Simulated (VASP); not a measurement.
VASP ran on this input.

KPOINTS:
```
Automatic mesh
0
Gamma
6 6 6
0 0 0
```

### POSCAR
```
HgSe
1
    0.0000000000     3.0400000000     3.0400000000
    3.0400000000     0.0000000000     3.0400000000
    3.0400000000     3.0400000000     0.0000000000
Hg Se
1 1
Direct
  0.0000000000   0.0000000000   0.0000000000
  0.2500000000   0.2500000000   0.2500000000
```

INCAR:
```
SYSTEM = HgSe
PREC = Accurate
ENCUT = 400
EDIFF = 1E-6
NELM = 60
ALGO = Normal
LREAL = .FALSE.
LASPH = .TRUE.
ISMEAR = 0
SIGMA = 0.05
GGA = PE
LMAXMIX = 6
LWAVE = .FALSE.
LCHARG = .FALSE.
ISIF = 2
IMIX = 1
AMIX = 1.2
BMIX = 0.0001
```

POTCAR, in this order: Hg Se (PBE.64 set). Program: vasp_std.

Output

### standard output
```
...
DAV:  21    -0.184532850649E+04   -0.12797E+03   -0.23929E+04   575   0.933E+02    0.453E+03
DAV:  22    -0.166136093569E+04    0.18397E+03   -0.21847E+04   766   0.379E+02    0.455E+03
DAV:  23    -0.178389815291E+04   -0.12254E+03   -0.23095E+04   552   0.926E+02    0.455E+03
DAV:  24    -0.162858353778E+04    0.15531E+03   -0.21709E+04   736   0.379E+02    0.455E+03
DAV:  25    -0.185066358387E+04   -0.22208E+03   -0.23870E+04   554   0.953E+02    0.456E+03
DAV:  26    -0.167754677153E+04    0.17312E+03   -0.22312E+04   776   0.370E+02    0.457E+03
DAV:  27    -0.186384369827E+04   -0.18630E+03   -0.24255E+04   554   0.956E+02    0.457E+03
DAV:  28    -0.165330946361E+04    0.21053E+03   -0.22008E+04   771   0.383E+02    0.451E+03
DAV:  29    -0.185214091343E+04   -0.19883E+03   -0.24638E+04   537   0.985E+02    0.447E+03
DAV:  30    -0.160301946920E+04    0.24912E+03   -0.21206E+04   755   0.403E+02    0.447E+03
DAV:  31    -0.179475562531E+04   -0.19174E+03   -0.23282E+04   541   0.953E+02    0.449E+03
DAV:  32    -0.162924718418E+04    0.16551E+03   -0.21745E+04   744   0.381E+02    0.450E+03
DAV:  33    -0.181987036139E+04   -0.19062E+03   -0.23508E+04   549   0.939E+02    0.450E+03
DAV:  34    -0.166300488936E+04    0.15687E+03   -0.21827E+04   744   0.372E+02    0.456E+03
DAV:  35    -0.181969582058E+04   -0.15669E+03   -0.23475E+04   552   0.931E+02    0.458E+03
DAV:  36    -0.165327753086E+04    0.16642E+03   -0.21972E+04   752   0.378E+02    0.438E+03
DAV:  37    -0.180965912365E+04   -0.15638E+03   -0.23458E+04   555   0.936E+02    0.433E+03
DAV:  38    -0.166645804099E+04    0.14320E+03   -0.21487E+04   744   0.378E+02    0.457E+03
DAV:  39    -0.186109759730E+04   -0.19464E+03   -0.24331E+04   534   0.972E+02    0.460E+03
DAV:  40    -0.164490739133E+04    0.21619E+03   -0.21589E+04   734   0.385E+02    0.460E+03
DAV:  41    -0.181579908169E+04   -0.17089E+03   -0.23404E+04   544   0.939E+02    0.461E+03
DAV:  42    -0.165800657482E+04    0.15779E+03   -0.21849E+04   768   0.374E+02    0.461E+03
DAV:  43    -0.189283568655E+04   -0.23483E+03   -0.25071E+04   553   0.976E+02    0.461E+03
DAV:  44    -0.166764447211E+04    0.22519E+03   -0.21503E+04   752   0.386E+02    0.450E+03
DAV:  45    -0.183258487941E+04   -0.16494E+03   -0.23584E+04   559   0.941E+02    0.448E+03
DAV:  46    -0.169278328738E+04    0.13980E+03   -0.22169E+04   744   0.369E+02    0.443E+03
DAV:  47    -0.183133503991E+04   -0.13855E+03   -0.23760E+04   547   0.943E+02    0.441E+03
DAV:  48    -0.163578360400E+04    0.19555E+03   -0.21774E+04   739   0.380E+02    0.417E+03
DAV:  49    -0.177356739083E+04   -0.13778E+03   -0.22937E+04   550   0.905E+02    0.414E+03
DAV:  50    -0.166281045924E+04    0.11076E+03   -0.21684E+04   760   0.371E+02    0.442E+03
DAV:  51    -0.180216260086E+04   -0.13935E+03   -0.23246E+04   562   0.922E+02    0.447E+03
DAV:  52    -0.166260248404E+04    0.13956E+03   -0.21948E+04   760   0.374E+02    0.448E+03
DAV:  53    -0.185951036894E+04   -0.19691E+03   -0.24129E+04   570   0.944E+02    0.448E+03
DAV:  54    -0.167632728693E+04    0.18318E+03   -0.22027E+04   736   0.375E+02    0.444E+03
DAV:  55    -0.182462900976E+04   -0.14830E+03   -0.23516E+04   555   0.941E+02    0.443E+03
DAV:  56    -0.166862908648E+04    0.15600E+03   -0.22123E+04   760   0.374E+02    0.450E+03
DAV:  57    -0.180997068679E+04   -0.14134E+03   -0.23475E+04   565   0.936E+02    0.450E+03
DAV:  58    -0.164371675550E+04    0.16625E+03   -0.21704E+04   747   0.385E+02    0.452E+03
DAV:  59    -0.179287403051E+04   -0.14916E+03   -0.23282E+04   552   0.932E+02    0.451E+03
DAV:  60    -0.163687109535E+04    0.15600E+03   -0.21682E+04   779   0.378E+02

 -----------------------------------------------------------------------------
|                                                                             |
|           W    W    AA    RRRRR   N    N  II  N    N   GGGG   !!!           |
|           W    W   A  A   R    R  NN   N  II  NN   N  G    G  !!!           |
|           W    W  A    A  R    R  N N  N  II  N N  N  G       !!!           |
|           W WW W  AAAAAA  RRRRR   N  N N  II  N  N N  G  GGG   !            |
|           WW  WW  A    A  R   R   N   NN  II  N   NN  G    G                |
|           W    W  A    A  R    R  N    N  II  N    N   GGGG   !!!           |
|                                                                             |
|     The electronic self-consistency was not achieved in the given           |
|     number of steps (NELM). The forces and other quantities evaluated       |
|     might not be reliable so examine the results carefully. If you find     |
|     spurious results, we suggest increasing NELM, if you were close to      |
|     convergence or switching to a different ALGO or adjusting the           |
|     density mixing parameters otherwise.                                    |
|                                                                             |
 -----------------------------------------------------------------------------

   1 F= -.16368711E+04 E0= -.16368693E+04  d E =-.354181E-02
```

### OUTCAR
```
------------------------ aborting loop EDIFF was not reached (unconverged)  ----------------------------
  FORCE on cell =-STRESS in cart. coord.  units (eV):
  Direction    XX          YY          ZZ          XY          YZ          ZX
  --------------------------------------------------------------------------------------
  Total     1148.2424613   1148.2424613   1148.2424613     -0.0000000     -0.0000000     -0.0000000
  in kB    32741.1129984  32741.1129984  32741.1129984     -0.0000000     -0.0000000     -0.0000000
  external PRESSURE =   32741.1129984 kB  Pullay stress =       0.0000000 kB
  volume of cell :       56.19
      direct lattice vectors                 reciprocal lattice vectors
     0.000000000  3.040000000  3.040000000    -0.164473684  0.164473684  0.164473684
     3.040000000  0.000000000  3.040000000     0.164473684 -0.164473684  0.164473684
     3.040000000  3.040000000  0.000000000     0.164473684  0.164473684 -0.164473684
  FREE ENERGIE OF THE ION-ELECTRON SYSTEM (eV)
  ---------------------------------------------------
  free  energy   TOTEN  =     -1636.8710953544 eV

  energy  without entropy=    -1636.8675535471  energy(sigma->0) =    -1636.86932445
```
(Selected blocks of OUTCAR.)

Q: From input and log, find the fault in this run and mend it.

A: The cause: simple mixing (IMIX = 1) with AMIX above 1 overshoots. Convergence was not reached. Against the sound run, the energy per atom (σ→0) drops by 816.433 eV/atom; the pressure rises by 3269.13 GPa. To mend it, remove IMIX, remove AMIX, remove BMIX.

The mended run (PBE GGA, plane waves, VASP's PBE PAW potentials (set 64)) converges, and its OSZICAR ends with
```
   1 F= -.40032164E+01 E0= -.40030378E+01  d E =-.357089E-03
```

The compound is HgSe in the zinc blende structure. The cell was not relaxed at this level.
